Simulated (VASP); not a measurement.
Output of a VASP run:

OSZICAR:
```
       N       E                     dE             d eps       ncg     rms          rms(c)
DAV:   1     0.766210113850E+02    0.76621E+02   -0.57694E+03   848   0.889E+02
DAV:   2    -0.545334753522E+01   -0.82074E+02   -0.76543E+02  1280   0.163E+02
DAV:   3    -0.108599046131E+02   -0.54066E+01   -0.53824E+01  1064   0.495E+01
DAV:   4    -0.109120052475E+02   -0.52101E-01   -0.52089E-01  1004   0.593E+00
DAV:   5    -0.109125592555E+02   -0.55401E-03   -0.55398E-03  1068   0.610E-01    0.432E+00
DAV:   6    -0.107267369420E+02    0.18582E+00   -0.23992E-01   892   0.277E+00    0.268E+00
DAV:   7    -0.106883354992E+02    0.38401E-01   -0.12475E-01  1008   0.201E+00    0.811E-01
DAV:   8    -0.106857238668E+02    0.26116E-02   -0.78040E-03   956   0.577E-01    0.613E-02
DAV:   9    -0.106856961215E+02    0.27745E-04   -0.24224E-04  1052   0.125E-01    0.514E-02
DAV:  10    -0.106856953230E+02    0.79854E-06   -0.25040E-05  1016   0.350E-02    0.232E-02
DAV:  11    -0.106856948544E+02    0.46862E-06   -0.29666E-06  1000   0.120E-02    0.562E-03
DAV:  12    -0.106856947440E+02    0.11034E-06   -0.42255E-07  1036   0.470E-03    0.195E-03
DAV:  13    -0.106856947446E+02   -0.51409E-09   -0.96790E-09   652   0.864E-04
   1 F= -.10685695E+02 E0= -.10685695E+02  d E =0.000000E+00
```

File OUTCAR:
```
------------------------ aborting loop because EDIFF is reached ----------------------------------------
  FORCE on cell =-STRESS in cart. coord.  units (eV):
  Direction    XX          YY          ZZ          XY          YZ          ZX
  --------------------------------------------------------------------------------------
  Total       -0.0329389     -0.0329389      0.0019501      0.0000000     -0.0000000     -0.0000000
  in kB       -0.7096355     -0.7096354      0.0420134      0.0000000     -0.0000000     -0.0000000
  external PRESSURE =      -0.4590858 kB  Pullay stress =       0.0000000 kB
  volume of cell :       74.37
      direct lattice vectors                 reciprocal lattice vectors
     3.758004850  0.000000000  0.000000000     0.266098645  0.153632125  0.000000000
    -1.879002425  3.254527654  0.000000000     0.000000000  0.307264250  0.000000000
     0.000000000  0.000000000  6.080499359     0.000000000  0.000000000  0.164460177
 POSITION                                       TOTAL-FORCE (eV/Angst)
 -----------------------------------------------------------------------------------
      0.00000      0.00000      0.00000        -0.000000      0.000000     -0.000000
     -0.00000      2.16969      1.49132         0.000000     -0.000000     -0.002961
      1.87900      1.08484      4.58917        -0.000000      0.000000      0.002961
 -----------------------------------------------------------------------------------
    total drift:                                0.000000     -0.000000      0.000000
  FREE ENERGIE OF THE ION-ELECTRON SYSTEM (eV)
  ---------------------------------------------------
  free  energy   TOTEN  =       -10.6856947446 eV

  energy  without entropy=      -10.6856947446  energy(sigma->0) =      -10.68569474

 total charge

# of ion       s       p       d       tot
------------------------------------------
    1        0.145   0.138   0.041   0.324
    2        1.610   3.286   0.014   4.911
    3        1.610   3.286   0.014   4.911
--------------------------------------------------
tot          3.366   6.710   0.069  10.145
```
(Selected blocks of OUTCAR.)

File POSCAR:
```
MgBr2
1
    3.7580048499    -0.0000000000    -0.0000000000
   -1.8790024250     3.2545276543     0.0000000000
   -0.0000000000     0.0000000000     6.0804993585
Mg Br
1 2
Direct
  1.0000000000   0.0000000000   0.0000000000
  0.3333330000   0.6666670000   0.2452635297
  0.6666670000   0.3333330000   0.7547364703
```

Write an INCAR and KPOINTS that could have produced this output.

Several could match; the one computed here: the input of the run itself, LDA (Ceperley-Alder, Perdew-Zunger), plane waves, VASP's LDA PAW potentials (set 64).

INCAR:
```
# general
SYSTEM =MgBr2
PREC   =Accurate
ENCUT  =400   # plane-wave cut-off (eV)
LREAL  =.False.
LASPH  =.True.   # aspherical one-centre terms

# electronic loop
EDIFF  =1E-7   # SCF stop (eV)
NELM   =100   # most electronic steps
ALGO   =Normal   # blocked Davidson
LMAXMIX=4   # l cut-off of mixed one-centre charges

# smearing
ISMEAR =-5   # tetrahedra, Bloechl

# ions
ISIF   =2   # forces and stress, cell fixed

# output
LWAVE  =.False.
LCHARG =.True.
LORBIT =11
NEDOS  =601   # DOS grid

# other
LEFG   =.True.
```

KPOINTS:
```
Automatic mesh
0
Gamma
  8 8 4
0 0 0
```

POTCAR, in this order: Mg Br (LDA.64 set). Program: vasp_std.

The structure comes from a computed database's MgBr2 entry (P-3m1); how it stands against other phases isn't given here. It was relaxed first, which changed the volume by -10 %.
